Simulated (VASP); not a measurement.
Calculation: PBE GGA, VASP's PBE PAW potentials (set 64) (plane waves; VASP 6.6.1).

VASP ran on this input.

INCAR:
```
SYSTEM = Os(100) slab
PREC = Normal; ENCUT = 400; LREAL = F
LASPH = T
EDIFF = 1E-6; NELM = 100; NELMIN = 4
ALGO = Normal; LMAXMIX = 6
ISMEAR = 1; SIGMA = 0.1
GGA = PE
LWAVE = F; LCHARG = F; LORBIT = 11
LVHAR = T
DIPOL = 0.5 0.5 0.5
LDIPOL = T; IDIPOL = 3
```

File KPOINTS:
```
Automatic mesh
0
Gamma
7 10 1
0 0 0
```

**POSCAR**
```
Os(100) slab
1
    4.3415976662     0.0000000000     0.0000000000
    0.0000000000     2.7554222501     0.0000000000
    0.0000000000     0.0000000000    24.6847449467
Os
8
Direct
  0.2500000000   0.5000000000   0.3703098895
  0.7500000000   0.0000000000   0.3440569739
  0.2500000000   0.0000000000   0.4663449527
  0.7500000000   0.5000000000   0.4349798770
  0.2500000000   0.5000000000   0.5650201230
  0.7500000000   0.0000000000   0.5336550473
  0.2500000000   0.0000000000   0.6559430261
  0.7500000000   0.5000000000   0.6296901105
```

POTCAR, in this order: Os (PBE.64 set). Program: vasp_std. Read from the step before: WAVECAR.

The run wrote:

**OUTCAR**
```
 ion  position               nearest neighbor table
   1  0.250  0.500  0.370-   2 2.65   2 2.65   2 2.65   2 2.65   4 2.69   4 2.69   3 2.74   3 2.74
  LATTYP: Found a simple orthorhombic cell.
 ALAT       =     2.7554222501
 B/A-ratio  =     1.5756560237
 C/A-ratio  =     8.9586069597
 Subroutine PRICEL returns:
 Original cell was already a primitive cell.
 Subroutine GETGRP returns: Found  8 space group operations
The static configuration has the point symmetry C_2h.
 The point group associated with its full space group is D_2h.
The dynamic configuration has the point symmetry C_2h.
 Subroutine INISYM returns: Found  8 space group operations
 Subroutine IBZKPT returns following result:
 Found     24 irreducible k-points:

 Following reciprocal coordinates:
            Coordinates               Weight
  0.000000  0.000000  0.000000      1.000000
  0.142857  0.000000  0.000000      2.000000
  0.285714  0.000000  0.000000      2.000000
  0.428571  0.000000  0.000000      2.000000
  0.000000  0.100000  0.000000      2.000000
  0.142857  0.100000  0.000000      4.000000
  0.285714  0.100000  0.000000      4.000000
...
```

OSZICAR:
```
       N       E                     dE             d eps       ncg     rms          rms(c)
DAV:   1    -0.848636997088E+02   -0.84864E+02   -0.10087E-03  3040   0.173E-01    0.946E-02
DAV:   2    -0.848647352426E+02   -0.10355E-02   -0.97486E-03  3176   0.514E-01    0.249E-01
DAV:   3    -0.848636101214E+02    0.11251E-02   -0.61143E-03  3384   0.434E-01    0.692E-02
DAV:   4    -0.848635184665E+02    0.91655E-04   -0.49790E-04  3220   0.144E-01    0.759E-03
DAV:   5    -0.848635211789E+02   -0.27124E-05   -0.32924E-05  2362   0.335E-02    0.219E-03
DAV:   6    -0.848635213555E+02   -0.17656E-06   -0.16042E-06  1558   0.623E-03
   1 F= -.84863521E+02 E0= -.84861448E+02  d E =-.622052E-02
```

OUTCAR:
```
------------------------ aborting loop because EDIFF is reached ----------------------------------------
  FORCE on cell =-STRESS in cart. coord.  units (eV):
  Direction    XX          YY          ZZ          XY          YZ          ZX
  --------------------------------------------------------------------------------------
  Total       -2.4873471     -7.2103808     -0.3931627      0.0000000      0.0000000     -0.0000000
  in kB      -13.4952394    -39.1203203     -2.1331258      0.0000000      0.0000000     -0.0000000
  external PRESSURE =     -18.2495618 kB  Pullay stress =       0.0000000 kB
  volume of cell :      295.30
      direct lattice vectors                 reciprocal lattice vectors
     4.341597666  0.000000000  0.000000000     0.230329956  0.000000000  0.000000000
     0.000000000  2.755422250  0.000000000     0.000000000  0.362920783  0.000000000
     0.000000000  0.000000000 24.684744947     0.000000000  0.000000000  0.040510850
 POSITION                                       TOTAL-FORCE (eV/Angst)
 -----------------------------------------------------------------------------------
      1.08540      1.37771      9.14101        -0.000000     -0.000000      0.014676
      3.25620      0.00000      8.49296         0.000000     -0.000000      0.019794
      1.08540      0.00000     11.51161         0.000000     -0.000000      0.014894
      3.25620      1.37771     10.73737         0.000000     -0.000000      0.004769
      1.08540      1.37771     13.94738        -0.000000      0.000000     -0.004769
      3.25620      0.00000     13.17314         0.000000     -0.000000     -0.014894
      1.08540      0.00000     16.19179         0.000000     -0.000000     -0.019794
      3.25620      1.37771     15.54374         0.000000     -0.000000     -0.014676
 -----------------------------------------------------------------------------------
    total drift:                                0.000000     -0.000000      0.000000
  FREE ENERGIE OF THE ION-ELECTRON SYSTEM (eV)
  ---------------------------------------------------
  free  energy   TOTEN  =       -84.8635213555 eV

  energy  without entropy=      -84.8573008336  energy(sigma->0) =      -84.86144785

 total charge

# of ion       s       p       d       tot
------------------------------------------
    1        0.671   0.681   5.943   7.294
    2        0.663   0.585   5.956   7.203
    3        0.641   0.737   6.011   7.389
    4        0.665   0.762   6.021   7.448
    5        0.665   0.762   6.021   7.448
    6        0.641   0.737   6.011   7.389
    7        0.663   0.585   5.956   7.203
    8        0.671   0.681   5.943   7.294
--------------------------------------------------
tot          5.279   5.528  47.860  58.668
```
(Selected blocks of OUTCAR.)

The cell is a thin slab with vacuum, built from Os (hcp): (100) face.
